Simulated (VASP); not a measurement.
These are PBE GGA, VASP's PBE PAW potentials (set 64) (plane waves; VASP) values and carry that method's errors.

VASP ran on this input.

INCAR:
```
ALGO = Fast
EDIFF = 1E-5
EDIFFG = -0.03
ENCUT = 400
GGA = PE
IBRION = 2
ISIF = 2
ISMEAR = 1
ISYM = 0
LASPH = .True.
LCHARG = .False.
LMAXMIX = 4
LREAL = Auto
LWAVE = .False.
NELM = 100
NELMIN = 4
NSW = 60
PREC = Normal
SIGMA = 0.1
SYSTEM = Cu37
```

KPOINTS:
```
Regular mesh
0
Monkhorst-Pack
  3 3 1
```

**POSCAR**
```
Cu37
1
    7.7035817133     0.0000000000     0.0000000000
    3.8517908566     6.6714973659    -0.0000000000
   -0.0000000000    -0.0000000000    20.3733409727
Cu
37
Direct
  0.0000000000   0.0000000000   0.3456330000
  0.3333330000   0.0000000000   0.3456330000
  0.6666670000   0.0000000000   0.3456330000
  0.0000000000   0.3333330000   0.3456330000
  0.3333330000   0.3333330000   0.3456330000
  0.6666670000   0.3333330000   0.3456330000
  0.0000000000   0.6666670000   0.3456330000
  0.3333330000   0.6666670000   0.3456330000
  0.6666670000   0.6666670000   0.3456330000
  0.1111110000   0.1111110000   0.4485440000
  0.4444440000   0.1111110000   0.4485440000
  0.7777780000   0.1111110000   0.4485440000
  0.1111110000   0.4444440000   0.4485440000
  0.4444440000   0.4444440000   0.4485440000
  0.7777780000   0.4444440000   0.4485440000
  0.1111110000   0.7777780000   0.4485440000
  0.4444440000   0.7777780000   0.4485440000
  0.7777780000   0.7777780000   0.4485440000
 -0.1111110000   0.2222220000   0.5514560000
  0.2222220000   0.2222220000   0.5514560000
  0.5555560000   0.2222220000   0.5514560000
 -0.1111110000   0.5555560000   0.5514560000
  0.2222220000   0.5555560000   0.5514560000
  0.5555560000   0.5555560000   0.5514560000
 -0.1111110000   0.8888890000   0.5514560000
  0.2222220000   0.8888890000   0.5514560000
  0.5555560000   0.8888890000   0.5514560000
  0.0000000000   0.0000000000   0.6543670000
  0.3333330000   0.0000000000   0.6543670000
  0.6666670000   0.0000000000   0.6543670000
  0.0000000000   0.3333330000   0.6543670000
  0.3333330000   0.3333330000   0.6543670000
  0.6666670000   0.3333330000   0.6543670000
  0.0000000000   0.6666670000   0.6543670000
  0.3333330000   0.6666670000   0.6543670000
  0.6666670000   0.6666670000   0.6543670000
  0.5555560000   0.5555560000   0.7351860000
```

POTCAR, in this order: Cu (PBE.64 set). Program: vasp_std.

The resulting files:

### OSZICAR
```
...
RMM:   9    -0.129119021879E+03   -0.28299E-02   -0.11103E+00  2522   0.395E+00    0.893E-01
RMM:  10    -0.129117796549E+03    0.12253E-02   -0.35862E-01  2576   0.240E+00    0.725E-01
RMM:  11    -0.129115469133E+03    0.23274E-02   -0.13126E-01  2865   0.107E+00    0.388E-01
RMM:  12    -0.129110467247E+03    0.50019E-02   -0.25468E-02  2863   0.451E-01    0.236E-01
RMM:  13    -0.129107694828E+03    0.27724E-02   -0.65449E-03  2502   0.321E-01    0.196E-01
RMM:  14    -0.129106084153E+03    0.16107E-02   -0.36853E-03  2488   0.272E-01    0.551E-02
RMM:  15    -0.129105876825E+03    0.20733E-03   -0.11641E-03  2551   0.113E-01    0.468E-02
RMM:  16    -0.129106004101E+03   -0.12728E-03   -0.92199E-04  2502   0.973E-02    0.557E-02
RMM:  17    -0.129106254719E+03   -0.25062E-03   -0.55204E-04  2465   0.920E-02    0.231E-02
RMM:  18    -0.129106786315E+03   -0.53160E-03   -0.31298E-04  2471   0.529E-02    0.229E-02
RMM:  19    -0.129107121094E+03   -0.33478E-03   -0.12323E-04  2305   0.411E-02    0.154E-02
RMM:  20    -0.129107522985E+03   -0.40189E-03   -0.82784E-05  2130   0.261E-02    0.119E-02
RMM:  21    -0.129107848856E+03   -0.32587E-03   -0.39905E-05  1699   0.186E-02    0.124E-02
RMM:  22    -0.129108156874E+03   -0.30802E-03   -0.32240E-05  1570   0.223E-02    0.695E-03
RMM:  23    -0.129108279705E+03   -0.12283E-03   -0.15077E-05  1442   0.145E-02    0.588E-03
RMM:  24    -0.129108316408E+03   -0.36703E-04   -0.45928E-06  1405   0.951E-03    0.469E-03
RMM:  25    -0.129108336695E+03   -0.20287E-04   -0.25522E-06  1398   0.633E-03    0.233E-03
RMM:  26    -0.129108343085E+03   -0.63897E-05   -0.92840E-07  1379   0.362E-03
   1 F= -.12910834E+03 E0= -.12910354E+03  d E =-.129108E+03
       N       E                     dE             d eps       ncg     rms          rms(c)
DAV:   1    -0.128969971255E+03    0.13837E+00   -0.17604E+02  2680   0.283E+01    0.105E+00
RMM:   2    -0.129251891668E+03   -0.28192E+00   -0.29667E+00  2456   0.784E+00    0.149E+00
RMM:   3    -0.129380082046E+03   -0.12819E+00   -0.16493E+00  3220   0.379E+00    0.592E-01
RMM:   4    -0.129386209710E+03   -0.61277E-02   -0.10912E-01  2949   0.851E-01    0.573E-01
RMM:   5    -0.129383768825E+03    0.24409E-02   -0.11569E-02  2570   0.417E-01    0.444E-01
RMM:   6    -0.129380738310E+03    0.30305E-02   -0.13414E-02  2671   0.376E-01    0.177E-01
RMM:   7    -0.129380887279E+03   -0.14897E-03   -0.48910E-03  2505   0.303E-01    0.163E-01
RMM:   8    -0.129380514244E+03    0.37304E-03   -0.13809E-03  2496   0.169E-01    0.102E-01
RMM:   9    -0.129380262171E+03    0.25207E-03   -0.66396E-04  2612   0.935E-02    0.423E-02
RMM:  10    -0.129380276920E+03   -0.14748E-04   -0.76511E-04  2795   0.611E-02    0.272E-02
RMM:  11    -0.129380268042E+03    0.88776E-05   -0.63650E-05  2113   0.347E-02
   2 F= -.12938027E+03 E0= -.12937523E+03  d E =-.271925E+00
       N       E                     dE             d eps       ncg     rms          rms(c)
DAV:   1    -0.129380236627E+03    0.40293E-04   -0.39459E-01  2656   0.124E+00    0.428E-02
RMM:   2    -0.129380658681E+03   -0.42205E-03   -0.44304E-03  2448   0.325E-01    0.275E-02
RMM:   3    -0.129380880756E+03   -0.22207E-03   -0.23022E-03  3261   0.138E-01    0.298E-02
RMM:   4    -0.129380885760E+03   -0.50047E-05   -0.16223E-04  2374   0.393E-02    0.215E-02
RMM:   5    -0.129380885975E+03   -0.21513E-06   -0.26774E-05  1510   0.173E-02
   3 F= -.12938089E+03 E0= -.12937584E+03  d E =-.272543E+00
       N       E                     dE             d eps       ncg     rms          rms(c)
DAV:   1    -0.129384017354E+03   -0.31316E-02   -0.22037E+00  2608   0.322E+00    0.936E-02
RMM:   2    -0.129386463305E+03   -0.24460E-02   -0.25219E-02  2449   0.786E-01    0.753E-02
RMM:   3    -0.129387826051E+03   -0.13627E-02   -0.14482E-02  3296   0.375E-01    0.788E-02
RMM:   4    -0.129387828139E+03   -0.20878E-05   -0.89398E-04  2959   0.813E-02    0.689E-02
RMM:   5    -0.129387812111E+03    0.16027E-04   -0.69418E-05  2028   0.320E-02    0.644E-02
RMM:   6    -0.129387735426E+03    0.76685E-04   -0.94804E-05  2477   0.353E-02    0.265E-02
RMM:   7    -0.129387767711E+03   -0.32284E-04   -0.28711E-04  3359   0.478E-02    0.369E-02
RMM:   8    -0.129387754216E+03    0.13495E-04   -0.16500E-05  1414   0.173E-02    0.246E-02
RMM:   9    -0.129387746297E+03    0.79180E-05   -0.17506E-05  1341   0.121E-02
   4 F= -.12938775E+03 E0= -.12938267E+03  d E =-.686032E-02
       N       E                     dE             d eps       ncg     rms          rms(c)
DAV:   1    -0.129364150212E+03    0.23604E-01   -0.18034E+01  2588   0.923E+00    0.297E-01
RMM:   2    -0.129385467875E+03   -0.21318E-01   -0.22364E-01  2457   0.231E+00    0.330E-01
RMM:   3    -0.129396877616E+03   -0.11410E-01   -0.13392E-01  3444   0.116E+00    0.224E-01
RMM:   4    -0.129396776659E+03    0.10096E-03   -0.53446E-03  3321   0.188E-01    0.208E-01
RMM:   5    -0.129396580495E+03    0.19616E-03   -0.31821E-04  2617   0.675E-02    0.189E-01
RMM:   6    -0.129395935546E+03    0.64495E-03   -0.12919E-03  3288   0.115E-01    0.754E-02
RMM:   7    -0.129395917022E+03    0.18523E-04   -0.82928E-04  2685   0.118E-01    0.748E-02
RMM:   8    -0.129395886679E+03    0.30344E-04   -0.15632E-04  2579   0.550E-02    0.526E-02
RMM:   9    -0.129395866859E+03    0.19820E-04   -0.44114E-05  1925   0.203E-02    0.352E-02
RMM:  10    -0.129395863364E+03    0.34945E-05   -0.10345E-04  2406   0.274E-02    0.202E-02
RMM:  11    -0.129395859522E+03    0.38421E-05   -0.63114E-06  1408   0.123E-02
   5 F= -.12939586E+03 E0= -.12939069E+03  d E =-.149735E-01
       N       E                     dE             d eps       ncg     rms          rms(c)
DAV:   1    -0.129395362271E+03    0.50109E-03   -0.14166E+00  2608   0.256E+00    0.723E-02
RMM:   2    -0.129396899925E+03   -0.15377E-02   -0.15973E-02  2445   0.629E-01    0.543E-02
RMM:   3    -0.129397777761E+03   -0.87784E-03   -0.92795E-03  3331   0.296E-01    0.629E-02
RMM:   4    -0.129397779163E+03   -0.14014E-05   -0.54012E-04  3147   0.638E-02    0.552E-02
RMM:   5    -0.129397779467E+03   -0.30399E-06   -0.37154E-05  1643   0.186E-02
   6 F= -.12939778E+03 E0= -.12939259E+03  d E =-.191994E-02
       N       E                     dE             d eps       ncg     rms          rms(c)
DAV:   1    -0.129397621478E+03    0.15769E-03   -0.48229E-01  2608   0.150E+00    0.805E-02
RMM:   2    -0.129398021586E+03   -0.40011E-03   -0.52224E-03  2441   0.359E-01    0.598E-02
RMM:   3    -0.129398260231E+03   -0.23865E-03   -0.28295E-03  3358   0.172E-01    0.645E-02
RMM:   4    -0.129398181395E+03    0.78836E-04   -0.15263E-04  2460   0.519E-02    0.267E-02
RMM:   5    -0.129398181418E+03   -0.22977E-07   -0.10952E-04  2477   0.452E-02    0.166E-02
RMM:   6    -0.129398180148E+03    0.12699E-05   -0.37341E-05  1809   0.279E-02
   7 F= -.12939818E+03 E0= -.12939298E+03  d E =-.232063E-02
       N       E                     dE             d eps       ncg     rms          rms(c)
DAV:   1    -0.129398141655E+03    0.39763E-04   -0.57844E-03  2656   0.171E-01    0.805E-03
RMM:   2    -0.129398149308E+03   -0.76533E-05   -0.75650E-05  2287   0.410E-02    0.591E-03
RMM:   3    -0.129398152650E+03   -0.33423E-05   -0.33592E-05  1430   0.227E-02    0.570E-03
RMM:   4    -0.129398153726E+03   -0.10753E-05   -0.11767E-05  1311   0.184E-02
   8 F= -.12939815E+03 E0= -.12939296E+03  d E =-.229420E-02
       N       E                     dE             d eps       ncg     rms          rms(c)
DAV:   1    -0.129398166725E+03   -0.14075E-04   -0.15684E-03  2592   0.858E-02    0.389E-03
RMM:   2    -0.129398169294E+03   -0.25688E-05   -0.21203E-05  1323   0.211E-02    0.396E-03
RMM:   3    -0.129398170055E+03   -0.76143E-06   -0.85961E-06  1292   0.145E-02    0.229E-03
RMM:   4    -0.129398170716E+03   -0.66048E-06   -0.31324E-06  1303   0.842E-03
   9 F= -.12939817E+03 E0= -.12939298E+03  d E =-.231119E-02
```

File OUTCAR:
```
------------------------ aborting loop because EDIFF is reached ----------------------------------------
  FORCE on cell =-STRESS in cart. coord.  units (eV):
  Direction    XX          YY          ZZ          XY          YZ          ZX
  --------------------------------------------------------------------------------------
  Total      -10.2487077    -10.2462298     -2.9512671     -0.0021470     -0.0053666     -0.0092905
  in kB      -15.6819990    -15.6782075     -4.5158637     -0.0032852     -0.0082117     -0.0142159
  external PRESSURE =     -11.9586901 kB  Pullay stress =       0.0000000 kB
  volume of cell :     1047.08
      direct lattice vectors                 reciprocal lattice vectors
     7.703581713  0.000000000  0.000000000     0.129809748 -0.074945694  0.000000000
     3.851790857  6.671497366  0.000000000     0.000000000  0.149891388  0.000000000
     0.000000000  0.000000000 20.373340973     0.000000000  0.000000000  0.049083751
 POSITION                                       TOTAL-FORCE (eV/Angst)
 -----------------------------------------------------------------------------------
     11.55518      6.67139      7.05554         0.000219      0.000126      0.001771
      6.42067      6.67075      7.05961        -0.000269      0.002342     -0.011227
      8.98660      6.67132      7.05435         0.001130      0.000317      0.001404
      8.98737      2.22509      7.05961         0.001893     -0.001404     -0.011226
      3.85242      2.22419      7.05952        -0.002075     -0.001198     -0.010661
      6.41901      2.22563      7.06870         0.000547     -0.006611     -0.003613
     10.27083      4.44697      7.05435         0.000840      0.000820      0.001404
      5.13695      4.44621      7.06870        -0.005452      0.003779     -0.003613
      7.70281      4.44722      7.06809         0.005453      0.003149     -0.004641
      1.28500      0.74190      9.13305        -0.001371     -0.000791      0.020563
      3.85150      0.74152      9.13321         0.000881     -0.000368      0.022019
      6.41886      0.73899      9.13671         0.000207      0.003312      0.007619
      2.56792      2.96474      9.13321         0.000121      0.000947      0.022018
      5.13237      2.96317      9.12757         0.000038      0.000022      0.007447
      7.70666      2.96396      9.12716        -0.000163     -0.000663      0.006065
      3.84942      5.18940      9.13671         0.002972     -0.001477      0.007618
      6.42019      5.19219      9.12716        -0.000655      0.000190      0.006065
      8.98914      5.18988      9.13650        -0.001260     -0.000728      0.007639
      7.70512      1.48661     11.22420        -0.001140      0.001584      0.007796
      2.56856      1.48296     11.25086         0.000343      0.000197      0.001398
      5.13349      1.48655     11.22464         0.002175      0.001567      0.006994
      8.98493      3.70302     11.22401        -0.003801     -0.000428      0.006689
      3.85414      3.70245     11.22464         0.002445      0.001101      0.006995
      6.41973      3.70643     11.19533        -0.000124     -0.000071      0.005977
     10.27052      5.92969     11.23920        -0.000951     -0.000550     -0.016971
      5.14000      5.92952     11.22420         0.000803     -0.001779      0.007797
      7.69938      5.92967     11.22401        -0.002271     -0.003078      0.006689
      0.00069      0.00040     13.30812        -0.000797     -0.000460     -0.024863
      6.42036      6.66721     13.33226        -0.000239      0.003957     -0.007412
      5.13379      0.00054     13.30924        -0.000735     -0.001130     -0.025409
      8.98415      2.22659     13.33226         0.003307     -0.002186     -0.007412
      3.85635      2.22646     13.33272         0.000041      0.000024     -0.006110
      6.42080      2.19281     13.28702        -0.001547      0.010628      0.007755
      2.56736      4.44572     13.30924        -0.001346     -0.000072     -0.025409
      5.10943      4.46417     13.28702         0.008431     -0.006653      0.007753
      7.72987      4.46284     13.28676        -0.007940     -0.004584      0.006588
      6.42016      3.70668     15.14286         0.000291      0.000168     -0.025495
 -----------------------------------------------------------------------------------
    total drift:                               -0.003201     -0.001848     -0.023152
  FREE ENERGIE OF THE ION-ELECTRON SYSTEM (eV)
  ---------------------------------------------------
  free  energy   TOTEN  =      -129.3981707158 eV

  energy  without entropy=     -129.3825862179  energy(sigma->0) =     -129.39297588

 reached required accuracy - stopping structural energy minimisation
```
(Selected blocks of OUTCAR.)

### CONTCAR
```
Cu37
   1.00000000000000
     7.7035817133000002    0.0000000000000000    0.0000000000000000
     3.8517908566000001    6.6714973658999996    0.0000000000000000
     0.0000000000000000    0.0000000000000000   20.3733409726999994
  Cu
    37
Direct
     0.9999833057364116    0.9999833147342957    0.3463125835607205
     0.3335219145576426    0.9998876786225590    0.3465121481765946
     0.6665617629948085    0.9999730591644184    0.3462537605028994
     0.9998876770467811    0.3335219103907302    0.3465121427527397
     0.3333874373258177    0.3333874335281771    0.3465076720371484
     0.6664491594086858    0.3336020794088644    0.3469580925618648
     0.9999730504196016    0.6665617594273818    0.3462537534823792
     0.3336020776436807    0.6664491577443019    0.3469580925696457
     0.6666000487650212    0.6666000421474403    0.3469285372004437
     0.1112039903087199    0.1112039887006686    0.4482842973861599
     0.4443885589015487    0.1111474116512886    0.4482920403581124
     0.7778467620082752    0.1107682564049691    0.4484639498718411
     0.1111474056383708    0.4443885645930039    0.4482920421287935
     0.4441542492070976    0.4441542622145820    0.4480151948963756
     0.7782642208787944    0.4442717240991151    0.4479954317263750
     0.1107682563571388    0.7778467643140108    0.4484639537520981
     0.4442717076357084    0.7782642297179392    0.4479954297876302
     0.7779186107110462    0.7779186289153915    0.4484538943668752
     0.8887839452274876    0.2228306152181747    0.5509258637460368
     0.2222830898197747    0.2222830854511633    0.5522345282404414
     0.5549656626205705    0.2228215092134280    0.5509472108620550
     0.8888066323802176    0.5550509651929076    0.5509167259362849
     0.2228215218428853    0.5549656479420131    0.5509472077000702
     0.5555622557187496    0.5555622377687723    0.5495089780391850
     0.8888094338590408    0.8888094494297025    0.5516619809669012
     0.2228306146293162    0.8887839405926985    0.5509258615017427
     0.5550509748523699    0.8888066256189389    0.5509167281150908
     0.0000595180045732    0.0000595187735189    0.6532125491459028
     0.3337469360241265    0.9993568113200146    0.6543973286443959
     0.6663754299716996    0.0000805024988505    0.6532676704183983
     0.9993568306048997    0.3337469250624338    0.6543973219914726
     0.3337276808668995    0.3337276674373412    0.6544197691852128
     0.6691404022726228    0.3286833411381826    0.6521765710601197
     0.0000805110410907    0.6663754286802402    0.6532676662819101
     0.3286833352883698    0.6691404048903519    0.6521765815103695
     0.6689414002601480    0.6689413698038122    0.6521640941267565
     0.5555996291700097    0.5555996881883204    0.7432683454089561
```

The cell holds a wide vacuum, so values per volume refer to the whole cell.

The cell is a thin slab with vacuum, built from Cu (fcc): Cu adatom in an hcp hollow site of the close-packed face, one end of a hop between hollow sites.
